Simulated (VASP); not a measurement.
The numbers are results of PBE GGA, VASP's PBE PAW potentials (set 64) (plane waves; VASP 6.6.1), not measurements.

Input for VASP

INCAR:
```
SYSTEM = Be2C
PREC = Accurate
ENCUT = 620
EDIFF = 1E-6
NELM = 100
ALGO = Normal
LREAL = .FALSE.
LASPH = .TRUE.
ISMEAR = 0
SIGMA = 0.05
GGA = PE
LWAVE = .FALSE.
LCHARG = .FALSE.
IBRION = 2
ISIF = 3
NSW = 40
EDIFFG = -0.02
PSTRESS = 50
```

**KPOINTS**
```
Automatic mesh
0
Gamma
9 9 9
0 0 0
```

File POSCAR:
```
Be2C
1
    0.0000000000     2.1645254480     2.1645254480
    2.1645254480     0.0000000000     2.1645254480
    2.1645254480     2.1645254480     0.0000000000
Be C
2 1
Direct
  0.2500000000   0.2500000000   0.2500000000
  0.7500000000   0.7500000000   0.7500000000
  0.0000000000   0.0000000000   0.0000000000
```

POTCAR, in this order: Be C (PBE.64 set). Program: vasp_std.

Output

File OSZICAR:
```
       N       E                     dE             d eps       ncg     rms          rms(c)
DAV:   1     0.587987758929E+01    0.58799E+01   -0.44507E+03   560   0.104E+03
DAV:   2    -0.180573220326E+02   -0.23937E+02   -0.22813E+02   832   0.141E+02
DAV:   3    -0.185599390303E+02   -0.50262E+00   -0.50262E+00   696   0.201E+01
DAV:   4    -0.185622501048E+02   -0.23111E-02   -0.23111E-02   920   0.143E+00
DAV:   5    -0.185622510211E+02   -0.91628E-06   -0.91628E-06   640   0.220E-02    0.534E+00
DAV:   6    -0.175223805553E+02    0.10399E+01   -0.41447E+00   568   0.115E+01    0.212E+00
DAV:   7    -0.174665841892E+02    0.55796E-01   -0.15677E-01   800   0.335E+00    0.125E+00
DAV:   8    -0.174573011165E+02    0.92831E-02   -0.10034E-02   584   0.155E+00    0.143E-01
DAV:   9    -0.174573417595E+02   -0.40643E-04   -0.60473E-05   928   0.772E-02    0.111E-01
DAV:  10    -0.174573835113E+02   -0.41752E-04   -0.13593E-04   616   0.103E-01    0.119E-02
DAV:  11    -0.174573798207E+02    0.36906E-05   -0.37316E-05   648   0.349E-02    0.280E-03
DAV:  12    -0.174573796772E+02    0.14355E-06   -0.11475E-06   440   0.102E-02
   1 F= -.16824418E+02 E0= -.16824418E+02  d E =-.168244E+02
       N       E                     dE             d eps       ncg     rms          rms(c)
DAV:   1    -0.174531031869E+02    0.42766E-02   -0.23211E-01   664   0.464E+00    0.518E-01
DAV:   2    -0.174457062660E+02    0.73969E-02   -0.29033E-02   568   0.112E+00    0.146E-01
DAV:   3    -0.174454337012E+02    0.27256E-03   -0.22015E-03   752   0.378E-01    0.431E-02
DAV:   4    -0.174454073821E+02    0.26319E-04   -0.68489E-05   664   0.651E-02    0.122E-02
DAV:   5    -0.174454066713E+02    0.71083E-06   -0.14535E-05   720   0.266E-02    0.378E-03
DAV:   6    -0.174454066578E+02    0.13449E-07   -0.21569E-07   304   0.530E-03
   2 F= -.16831013E+02 E0= -.16831013E+02  d E =-.659499E-02
       N       E                     dE             d eps       ncg     rms          rms(c)
DAV:   1    -0.174504276878E+02   -0.50210E-02   -0.11100E-02   656   0.101E+00    0.114E-01
DAV:   2    -0.174500661269E+02    0.36156E-03   -0.14156E-03   584   0.248E-01    0.318E-02
DAV:   3    -0.174500500425E+02    0.16084E-04   -0.10398E-04   736   0.819E-02    0.940E-03
DAV:   4    -0.174500459586E+02    0.40839E-05   -0.32072E-06   600   0.143E-02    0.259E-03
DAV:   5    -0.174500453287E+02    0.62985E-06   -0.64333E-07   336   0.583E-03
   3 F= -.16831602E+02 E0= -.16831602E+02  d E =-.718369E-02
```

**OUTCAR**
```
------------------------ aborting loop because EDIFF is reached ----------------------------------------
  FORCE on cell =-STRESS in cart. coord.  units (eV):
  Direction    XX          YY          ZZ          XY          YZ          ZX
  --------------------------------------------------------------------------------------
  Total        0.6204645      0.6204645      0.6204645      0.0000000     -0.0000000      0.0000000
  in kB       50.1633723     50.1633723     50.1633723      0.0000000     -0.0000000      0.0000000
  external PRESSURE =       0.1633723 kB  Pullay stress =      50.0000000 kB
  volume of cell :       19.82
      direct lattice vectors                 reciprocal lattice vectors
     0.000000000  2.147848277  2.147848277    -0.232791117  0.232791117  0.232791117
     2.147848277  0.000000000  2.147848277     0.232791117 -0.232791117  0.232791117
     2.147848277  2.147848277  0.000000000     0.232791117  0.232791117 -0.232791117
  FREE ENERGIE OF THE ION-ELECTRON SYSTEM (eV)
  ---------------------------------------------------
  free  energy   TOTEN  =       -17.4500453287 eV

  energy  without entropy=      -17.4500453287  energy(sigma->0) =      -17.45004533
  enthalpy is  TOTEN    =       -16.8316015618 eV   P V=        0.6184437669

 reached required accuracy - stopping structural energy minimisation
```
(Selected blocks of OUTCAR.)

### CONTCAR
```
Be2C
   1.00000000000000
     0.0000000000000000    2.1478482768972222    2.1478482768972222
     2.1478482768972222    0.0000000000000000    2.1478482768972222
     2.1478482768972222    2.1478482768972222    0.0000000000000000
  Be              C
     2     1
Direct
     0.2500000000000000    0.2500000000000000    0.2500000000000000
     0.7500000000000000    0.7500000000000000    0.7500000000000000
     0.0000000000000000    0.0000000000000000    0.0000000000000000
```

Energy and stress use the plane-wave basis of the starting cell.

The compound is Be2C in the antifluorite structure. This run relaxes it under an external pressure of 5 GPa. Symmetry was kept, so distortions that lower it aren't found.
